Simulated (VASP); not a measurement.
An input for Quantum ESPRESSO's pw.x (written as the equivalent of a VASP run, and not itself run):

```
&CONTROL
  calculation = 'vc-relax'
  pseudo_dir = './pseudo'
  outdir = './out'
  tprnfor = .true.
  tstress = .true.
  nstep = 60
  forc_conv_thr = 0.00078
/
&SYSTEM
  ibrav = 0
  nat = 4
  ntyp = 3
  ecutwfc = 90
  occupations = 'smearing'
  smearing = 'methfessel-paxton'
  degauss = 0.00735
  input_dft = 'vdw-df-ob86'
  nspin = 2
  starting_magnetization(1) = 0.33
  starting_magnetization(2) = -0.33
/
&ELECTRONS
  conv_thr = 7.3e-08
  electron_maxstep = 100
/
&IONS
/
&CELL
/
ATOMIC_SPECIES
  Fe1 55.845 Fe.upf
  Fe2 55.845 Fe.upf
  O 15.999 O.upf
CELL_PARAMETERS angstrom
     4.4869452    2.4904352    2.4904352
     2.4904352    4.4869452    2.4904352
     2.4904352    2.4904352    4.4869452
ATOMIC_POSITIONS crystal
  Fe1  0.0000000  0.0000000  0.0000000
  Fe2  0.5000000  0.5000000  0.5000000
  O    0.2500000  0.2500000  0.2500000
  O    0.7500000  0.7500000  0.7500000
K_POINTS automatic
  11 11 11 0 0 0
```

Task: Write the VASP files for the same calculation (optB86b-vdW).

Result: This is not unique; one that fits is 
**INCAR**
```
AGGAC = 0.0
ALGO = Normal
EDIFF = 1E-6
EDIFFG = -0.02
ENCUT = 520
GGA = MK
IBRION = 2
ISIF = 3
ISMEAR = 1
ISPIN = 2
LASPH = .TRUE.
LCHARG = .FALSE.
LMAXMIX = 4
LORBIT = 10
LREAL = .FALSE.
LUSE_VDW = .TRUE.
LWAVE = .FALSE.
MAGMOM = 3.3 -3.3 2*0.0
NELM = 100
NSW = 60
PARAM1 = 0.1234
PARAM2 = 1.0
PREC = Accurate
SIGMA = 0.1
SYSTEM = FeO
```

POSCAR:
```
FeO
1
    4.4869452325     2.4904351823     2.4904351823
    2.4904351823     4.4869452325     2.4904351823
    2.4904351823     2.4904351823     4.4869452325
Fe O
2 2
Direct
  0.0000000000   0.0000000000   0.0000000000
  0.5000000000   0.5000000000   0.5000000000
  0.2500000000   0.2500000000   0.2500000000
  0.7500000000   0.7500000000   0.7500000000
```

File KPOINTS:
```
Automatic
0
G
11 11 11
0 0 0
```

POTCAR, in this order: Fe O (PBE.64 set). Program: vasp_std.

The two are equivalent in intent, not identical: the potentials are each code's own (VASP's PAW set, PseudoDojo norm-conserving files in pw.x), so ENCUT and ecutwfc are chosen apart and not converted; conv_thr bounds pw.x's estimated SCF error, while EDIFF bounds the energy change between steps; starting_magnetization is a fraction of the valence charge and MAGMOM a moment in μB, so they match only roughly; forc_conv_thr acts on force components and is met together with etot_conv_thr.

The compound is FeO in the rock salt, AFM-II order structure. It was relaxed first, which changed the volume by -7 %. The start is the result of an earlier pass.
